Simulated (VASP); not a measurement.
# As in VASP: single point with HSE06

Aim: the single point of As with HSE06.

Everything below comes from runs of VASP 6.6.1. Logs are shortened: lines on timing, memory, paths and dates and some standing lists are left out, and cuts for length are marked.

### Step 1. The cell of the first run

The cell holds a slab with vacuum, 2 atoms: a = 3.580 Å, b = 3.580 Å, c = 26.000 Å, α = 90.00°, β = 90.00°, γ = 120.00°.

### Step 2. Single point, HSE06

File POSCAR:

```
As
1.0
    3.5795777627      0.0000000000      0.0000000000
   -1.7897888814      3.1000052774      0.0000000000
    0.0000000000      0.0000000000     26.0000000000
As
2
Direct
    0.3333333333      0.6666666667      0.5267943712
    0.6666666667      0.3333333333      0.4732056288
```

File INCAR.step1:

```
SYSTEM = As
PREC = Accurate
ENCUT = 520
EDIFF = 1E-5
ISMEAR = 0
SIGMA = 0.01
LREAL = .False.
LASPH = .True.
NELM = 60
ALGO = Normal
ISIF = 2
LWAVE = .True.
LCHARG = .False.
LDIPOL = .True.
IDIPOL = 3
DIPOL = 0.5 0.5 0.500
GGA = PE
NBANDS = 12
LUSENCCL = .False.
```

File INCAR.step2:

```
SYSTEM = As
PREC = Accurate
ENCUT = 520
EDIFF = 1E-7
ISMEAR = 0
SIGMA = 0.01
LREAL = .False.
LASPH = .True.
NELM = 60
ALGO = Normal
ISIF = 2
LWAVE = .False.
LCHARG = .False.
LDIPOL = .True.
IDIPOL = 3
DIPOL = 0.5 0.5 0.500
GGA = PE
LHFCALC = .True.
HFSCREEN = 0.2079
PRECFOCK = Normal
ISTART = 1
NBANDS = 12
LUSENCCL = .False.
```

File KPOINTS:

```
regular mesh
0
Gamma
  6 6 1
  0 0 0
```

Potentials or basis: VASP PAW PBE potentials, release 64 (As).

Started as:

```console
$ cat potpaw_PBE.64/As/POTCAR > POTCAR
$ cp INCAR.step1 INCAR
$ mpirun -np 1 vasp_std > vasp.out
$ cp INCAR.step2 INCAR
$ mpirun -np 1 vasp_std > vasp.out
```

OUTCAR:

```text
SYSTEM = As
   PREC = Accurate
   ENCUT = 520
   EDIFF = 1E-7
   ISMEAR = 0
   LREAL = .False.
   LASPH = .True.
   NELM = 60
   ISIF = 2
   GGA = PE
   LHFCALC = .True.
   HFSCREEN = 0.2079
   PRECFOCK = Normal
   ISTART = 1

 ion  position               nearest neighbor table
   1  0.333  0.667  0.527-   2 2.49   2 2.49   2 2.49
   2  0.667  0.333  0.473-   1 2.49   1 2.49   1 2.49

  LATTYP: Found a hexagonal cell.
 ALAT       =     3.5795777627
 C/A-ratio  =     7.2634265055

  Lattice vectors:

 A1 = (   3.5795777627,   0.0000000000,   0.0000000000)
 A2 = (  -1.7897888814,   3.1000052774,   0.0000000000)
 A3 = (   0.0000000000,   0.0000000000,  26.0000000000)

Analysis of symmetry for initial positions (statically):
=====================================================================
 Subroutine PRICEL returns:
 Original cell was already a primitive cell.

 Routine SETGRP: Setting up the symmetry group for a
 hexagonal supercell.

 Subroutine GETGRP returns: Found 12 space group operations
 (whereof 12 operations were pure point group operations)
 out of a pool of 24 trial point group operations.

The static configuration has the point symmetry D_3d.

Analysis of symmetry for dynamics (positions and initial velocities):
=====================================================================
 Subroutine PRICEL returns:
 Original cell was already a primitive cell.

 Routine SETGRP: Setting up the symmetry group for a
 hexagonal supercell.

 Subroutine GETGRP returns: Found 12 space group operations
 (whereof 12 operations were pure point group operations)
 out of a pool of 24 trial point group operations.

The dynamic configuration has the point symmetry D_3d.

 Subroutine INISYM returns: Found 12 space group operations
 (whereof 12 operations are pure point group operations),
 and found     1 'primitive' translations

----------------------------------------------------------------------------------------

                                     Primitive cell

  volume of cell :     288.5145

  direct lattice vectors                    reciprocal lattice vectors
     3.579577763  0.000000000  0.000000000     0.279362558  0.161290048 -0.000000000
    -1.789788881  3.100005277  0.000000000     0.000000000  0.322580096  0.000000000
     0.000000000  0.000000000 26.000000000     0.000000000 -0.000000000  0.038461538

  length of vectors
     3.579577763  3.579577763 26.000000000     0.322580096  0.322580096  0.038461538

  position of ions in fractional coordinates (direct lattice)
     0.333333333  0.666666667  0.526794371
     0.666666667  0.333333333  0.473205629

  ion indices of the primitive-cell ions
   primitive index   ion index
                 1           1
                 2           2

----------------------------------------------------------------------------------------

 KPOINTS: regular mesh

Automatic generation of k-mesh.
 Grid dimensions read from file:
 generate k-points for:    6    6    1

 Generating k-lattice:

  Cartesian coordinates                     Fractional coordinates (reciprocal lattice)
     0.046560426  0.026881675 -0.000000000     0.166666667  0.000000000  0.000000000
     0.000000000  0.053763349  0.000000000     0.000000000  0.166666667  0.000000000
     0.000000000 -0.000000000  0.038461538     0.000000000  0.000000000  1.000000000

  Length of vectors
     0.053763349  0.053763349  0.038461538

  Shift w.r.t. Gamma in fractional coordinates (k-lattice)
     0.000000000  0.000000000  0.000000000

 Subroutine IBZKPT returns following result:
 ===========================================

 Found      7 irreducible k-points:

 Following reciprocal coordinates:
            Coordinates               Weight
  0.000000  0.000000  0.000000      1.000000
  0.166667  0.000000  0.000000      6.000000
  0.333333  0.000000  0.000000      6.000000
  0.500000  0.000000  0.000000      3.000000
  0.166667  0.166667  0.000000      6.000000
  0.333333  0.166667  0.000000     12.000000
  0.333333  0.333333  0.000000      2.000000
   k-points           NKPTS =      7   k-points in BZ     NKDIM =     36   number of bands    NBANDS=     12
   number of dos      NEDOS =    301   number of ions     NIONS =      2
   total plane-waves  NPLWV = 153664
   dimension x,y,z NGX =    28 NGY =   28 NGZ =  196
   dimension x,y,z NGXF=    56 NGYF=   56 NGZF=  392
   ions per type =               2
   NGX,Y,Z   is equivalent  to a cutoff of  13.00, 13.00, 12.53 a.u.
   NGXF,Y,Z  is equivalent  to a cutoff of  26.01, 26.01, 25.06 a.u.
 SYSTEM =  As
   PREC   = accura    normal or accurate (medium, high low for compatibility)
   ISTART =      1    job   : 0-new  1-cont  2-samecut
   ICHARG =      0    charge: 1-file 2-atom 10-const
   ISPIN  =      1    spin polarized calculation?
   LNONCOLLINEAR =      F non collinear calculations
   LSORBIT =      F    spin-orbit coupling
   LASPH  =      T    aspherical Exc in radial PAW
   ENCUT  =  520.0 eV  38.22 Ry    6.18 a.u.   6.66  6.66 48.34*2*pi/ulx,y,z
   NELM   =     60;   NELMIN=  2; NELMDL=  0     # of ELM steps
   EDIFF  = 0.1E-06   stopping-criterion for ELM
   LREAL  =      F    real-space projection
   EDIFFG = 0.1E-05   stopping-criterion for IOM
   NSW    =      0    number of steps for IOM
   IBRION =     -1    ionic relax: 0-MD 1-quasi-New 2-CG
   NFREE  =      0    steps in history (QN), initial steepest desc. (CG)
   ISIF   =      2    stress and relaxation
   ISYM   =      3    0-nonsym 1-usesym 2-fastsym
   POTIM  = 0.5000    time-step for ionic-motion
   TEBEG  =    0.0;   TEEND  =   0.0 temperature during run
   PSTRESS=    0.0 pullay stress
   NELECT =      10.0000    total number of electrons
   NUPDOWN=      -1.0000    fix difference up-down
   EMIN   =  10.00;   EMAX   =-10.00  energy-range for DOS
   EFERMI =   0.00;   METHOD = LEGACY
   ISMEAR =     0;   SIGMA  =   0.01  broadening in eV -4-tet -1-fermi 0-gaus
   EFERMI_NEDOS =   21; number of points for ismear=-14 and -15
   IALGO  =     38    algorithm
   IMIX   =      1    mixing-type and parameters
     AMIX     =   0.40;   BMIX     =  1.00
     AMIX_MAG =   1.60;   BMIX_MAG =  1.00
  volume/ion in A,a.u.               =     144.26       973.50
  Fermi-wavevector in a.u.,A,eV,Ry     =   0.533768  1.008675  3.876408  0.284908
  Thomas-Fermi vector in A             =   1.557866
   LORBIT       =      0    0 simple, 1 ext, 2 COOP (PROOUT), +10 PAW based schemes
   GGA     = PE    functional components
   LHFCALC =     T    Hartree Fock is set to
   PRECFOCK=normal    Normal, Fast or Accurate (Low or Medium for compatibility)
   ENCUT4O =  -1.0   cutoff for four orbital integrals eV
   NKREDX  =     1    reduce k-point grid by
   NKREDY  =     1    reduce k-point grid by
   NKREDZ  =     1    reduce k-point grid by
   AEXX    =    0.2500 exact exchange contribution
   HFSCREEN=    0.2079 screening length (either q_TF or 0.3 A-1)
   HFSCREENC=   0.2079 screening length for correlation (either q_TF or 0.3 A-1)
   ENCUTFOCK=  -1.0 apply spherical cutoff to Coloumb kernel
   IVDW    =     0    specifies the selected vdW correction
   LEPSILON=     F    determine dielectric tensor
   LRPA    =     F    only Hartree local field effects (RPA)
 non-spin polarized calculation
 Gauss-broadening in eV      SIGMA  =   0.01
  energy-cutoff  :      520.00
  volume of cell :      288.51
 maximum number of plane-waves:      7837
 NGX is ok and might be reduce to    28
  NGX = 20; NGY = 20; NGZ =150

 dipolmoment           0.000000      0.000000      0.000000 electrons x Angstroem

 number of electron      10.0000001 magnetization

 dipolmoment           0.000000      0.000000     -0.000000 electrons x Angstroem

 Free energy of the ion-electron system (eV)
  ---------------------------------------------------
  ext. energy  EPLUGINS =         0.00000000
  ---------------------------------------------------
  free energy    TOTEN  =       -11.21229763 eV

  energy without entropy =      -11.21229763  energy(sigma->0) =      -11.21229763

 E-fermi :  -4.2156     XC(G=0):  -1.6933

 val. band max:       -4.2980910746   @ k =   0.0000   0.0000   0.0000
 cond. band min:      -2.0911345740   @ k =   0.3333   0.0000   0.0000
 fundamental gap:      2.2069565007
 Fermi energy:        -4.2155500110

 k-point     1 :       0.0000    0.0000    0.0000
  band No.  band energies     occupation
      1     -19.3126      2.00000
      2     -12.2235      2.00000
      3      -4.9792      2.00000
      4      -4.2981      2.00000
      5      -4.2981      2.00000
      6      -1.5011      0.00000
      7       0.0156      0.00000
      8       0.0156      0.00000
      9       1.0789      0.00000
     10       1.2972      0.00000
     11       1.7105      0.00000
     12       2.0532      0.00000

 k-point     2 :       0.1667    0.0000    0.0000
  band No.  band energies     occupation
      1     -18.8983      2.00000
      2     -12.1833      2.00000
      3      -6.7257      2.00000
      4      -5.0335      2.00000
      5      -4.8227      2.00000
      6      -1.3294      0.00000
      7       0.6444      0.00000
      8       0.7180      0.00000
      9       1.5889      0.00000
     10       1.7971      0.00000
     11       2.1517      0.00000
     12       2.4983      0.00000

 k-point     3 :       0.3333    0.0000    0.0000
  band No.  band energies     occupation
      1     -17.7212      2.00000
      2     -12.9674      2.00000
      3      -8.3775      2.00000
      4      -6.0238      2.00000
      5      -5.1664      2.00000
      6      -2.0911      0.00000
      7       0.3036      0.00000
      8       1.1556      0.00000
      9       2.6187      0.00000
     10       2.8722      0.00000
     11       3.3590      0.00000
     12       3.7399      0.00000

 k-point     4 :       0.5000    0.0000    0.0000
  band No.  band energies     occupation
      1     -16.5400      2.00000
      2     -14.3608      2.00000
      3      -8.1009      2.00000
      4      -6.4050      2.00000
      5      -6.0616      2.00000
      6      -1.6956      0.00000
      7      -0.5053      0.00000
      8       1.1277      0.00000
      9       2.6586      0.00000
     10       4.6610      0.00000
     11       4.7300      0.00000
     12       5.0714      0.00000

 k-point     5 :       0.1667    0.1667    0.0000
  band No.  band energies     occupation
      1     -18.0948      2.00000
      2     -12.5345      2.00000
      3      -7.9170      2.00000
      4      -6.7800      2.00000
      5      -4.8028      2.00000
      6      -0.8283      0.00000
      7      -0.0019      0.00000
      8       1.3778      0.00000
      9       2.3579      0.00000
     10       2.5197      0.00000
     11       2.9547      0.00000
     12       3.3392      0.00000

 k-point     6 :       0.3333    0.1667    0.0000
  band No.  band energies     occupation
      1     -16.6788      2.00000
      2     -13.9870      2.00000
      3      -8.3492      2.00000
      4      -7.3687      2.00000
      5      -5.6604      2.00000
      6      -0.9562      0.00000
      7      -0.0114      0.00000
      8       0.9124      0.00000
      9       3.4142      0.00000
     10       3.9316      0.00000
     11       4.4766      0.00000
     12       4.8250      0.00000

 k-point     7 :       0.3333    0.3333    0.0000
  band No.  band energies     occupation
      1     -15.2754      2.00000
      2     -15.2754      2.00000
      3      -9.1811      2.00000
      4      -6.5448      2.00000
      5      -6.5448      2.00000
      6      -1.7108      0.00000
      7       1.1357      0.00000
      8       1.1357      0.00000
      9       4.5047      0.00000
     10       5.5354      0.00000
     11       5.5354      0.00000
     12       6.1640      0.00000

------------------------ aborting loop because EDIFF is reached ----------------------------------------

 vacuum level on the upper side and lower side of the slab       (xc-potential included)         0.001         0.001

  FORCE on cell =-STRESS in cart. coord.  units (eV):
  Direction    XX          YY          ZZ          XY          YZ          ZX
  --------------------------------------------------------------------------------------
  -------------------------------------------------------------------------------------
  Total       -0.3845597     -0.3845597     -0.6147570      0.0000000      0.0000000      0.0000000
  in kB       -2.1355352     -2.1355352     -3.4138663      0.0000000      0.0000000      0.0000000
  external PRESSURE =      -2.5616455 kB  Pullay stress =       0.0000000 kB

 VOLUME and BASIS-vectors are now :
 -----------------------------------------------------------------------------
  energy-cutoff  :      520.00
  volume of cell :      288.51
      direct lattice vectors                 reciprocal lattice vectors
     3.579577763  0.000000000  0.000000000     0.279362558  0.161290048 -0.000000000
    -1.789788881  3.100005277  0.000000000     0.000000000  0.322580096  0.000000000
     0.000000000  0.000000000 26.000000000     0.000000000 -0.000000000  0.038461538

 POSITION                                       TOTAL-FORCE (eV/Angst)
 -----------------------------------------------------------------------------------
     -0.00000      2.06667     13.69665        -0.000000      0.000000     -0.438530
      1.78979      1.03334     12.30335         0.000000      0.000000      0.438530
 -----------------------------------------------------------------------------------
    total drift:                                0.000000     -0.000000      0.000000

  FREE ENERGIE OF THE ION-ELECTRON SYSTEM (eV)
  ---------------------------------------------------
  free  energy   TOTEN  =       -11.2122976280 eV

  energy  without entropy=      -11.2122976280  energy(sigma->0) =      -11.21229763

 vacuum level on the upper side and lower side of the slab         1.466         1.466
```

It took 6.9 min on 1 × NVIDIA H100 80GB with 1 thread of AMD EPYC 7R13 (Zen 3), shared host; peak memory 1.4 GiB.

Results:

```
Free energy            : -11.2123 eV
Largest force          : 0.439 eV/Å
Band gap on the k mesh : 2.21 eV, indirect (least direct gap 2.80 eV)
```

Forces in eV/Å, atoms in the order of the input:
```
As   0.000  0.000 -0.439
As   0.000  0.000  0.439
```

Caveat: the PAW data sets were made with another functional, which shifts forces and pressure a little.
